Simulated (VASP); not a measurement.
SiC (relaxed from the zinc blende structure, space group F-43m) is relaxed at rising pressure, each step from the one before. Symmetry mostly holds the structure type, and other phases were not tried. The mesh follows the cell, and a change of mesh leaves a small step in the series.

Given:

```cif
data_C4Si4
_chemical_formula_sum 'Si4 C4'
_space_group_name_H-M_alt 'F-43m'
_space_group_IT_number 216
_space_group_name_Hall 'F -4 2 3'
_cell_length_a 4.35936
_cell_length_b 4.35936
_cell_length_c 4.35936
_cell_angle_alpha 90.000
_cell_angle_beta 90.000
_cell_angle_gamma 90.000
loop_
_atom_site_label
_atom_site_type_symbol
_atom_site_symmetry_multiplicity
_atom_site_Wyckoff_symbol
_atom_site_fract_x
_atom_site_fract_y
_atom_site_fract_z
_atom_site_occupancy
Si1 Si 4 a 0.00000 0.00000 0.00000 1
C1 C 4 d 0.75000 0.75000 0.75000 1
```
(The calculation used a cell of 2 atoms; values per cell refer to that cell.)

All values below come from PBEsol GGA, VASP's PBE PAW potentials (set 64) (plane waves; VASP). Numerical set-up: 620 eV cut-off, 10×10×10 Γ-centred mesh, Gaussian smearing of 0.050 eV, potentials Si C.

| P (GPa) | V (Å³/atom) | H − H(0) (eV/atom) | space group | k-mesh |
|---|---|---|---|---|
| 0 | 10.36 | 0.000 | F-43m | 10×10×10 |
| 5 | ___ | ___ | F-43m | 10×10×10 |
| 10 | 9.92 | 0.633 | F-43m | 11×11×11 |
| 20 | 9.58 | 1.241 | F-43m | 11×11×11 |
| 30 | ___ | ___ | F-43m | 11×11×11 |
| 45 | 8.89 | 2.679 | F-43m | 11×11×11 |

### Question
Some entries are withheld; supply them.

### Answer

- 5, V (Å³/atom): 10.13
- 5, H − H(0) (eV/atom): 0.320
- 30, V (Å³/atom): 9.28
- 30, H − H(0) (eV/atom): 1.829

Pressures at which the relaxation failed are left out.

The structure was generated: SiC was put into the zinc blende type (F-43m), which is its known cubic polytype, 3C-SiC.
